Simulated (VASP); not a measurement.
A run of VASP 6.6.1 is set up as follows.

File INCAR:

```
PREC = Normal
ENCUT = 520
EDIFF = 1E-4
ISMEAR = 0
SIGMA = 0.15
LREAL = False
LASPH = True
NELM = 60
ALGO = Fast
ISIF = 3
LWAVE = False
LCHARG = False
GGA = PE
IBRION = 2
NSW = 24
EDIFFG = -0.08
KPAR = 2
```

KPOINTS

```
Automatic mesh
0
Gamma
  7 7 4
```

File POSCAR:

```
TaSn
1.0
    1.7099488400     -2.4191601900      0.0000000000
    1.7099488400      2.4191601900      0.0000000000
    0.0000000000      0.0000000000      4.8578046300
Ta Sn
1 1
Direct
    0.0000000000      0.0000000000      0.0000000000
    0.5000000000      0.5000000000      0.5000000000
```

Potentials or basis: VASP PAW PBE potentials, release 64 (Ta_pv, Sn_d).

Command:

```console
$ cat potpaw_PBE.64/Ta_pv/POTCAR potpaw_PBE.64/Sn_d/POTCAR > POTCAR
$ mpirun -np 2 vasp_std > vasp.out
```

Task: Predict the band gap on the k mesh.

Result: None (metal or under the smearing width).

Task: Estimate the space group after relaxing (to 0.05 Å).

Result: Cmmm (No. 65).

Task: Estimate the relaxed cell.

Result: a = 3.064 Å, b = 3.064 Å, c = 4.525 Å, α = 90.00°, β = 90.00°, γ = 108.51°.

Task: Predict the relaxed volume.

Result: 20.14 Å³/atom.

Stress tensor (GPa, compression positive):
```
0.58 0.00 0.00
0.00 0.28 0.00
0.00 0.00 0.48
```

Spin-orbit coupling is left out, which matters for the levels of Ta.

The PBE cell relaxation behind this (2 atoms in its input) needed 17 s of wall time on 2 MPI ranks of Intel Xeon 6975P-C (Granite Rapids). The host was shared with other jobs.
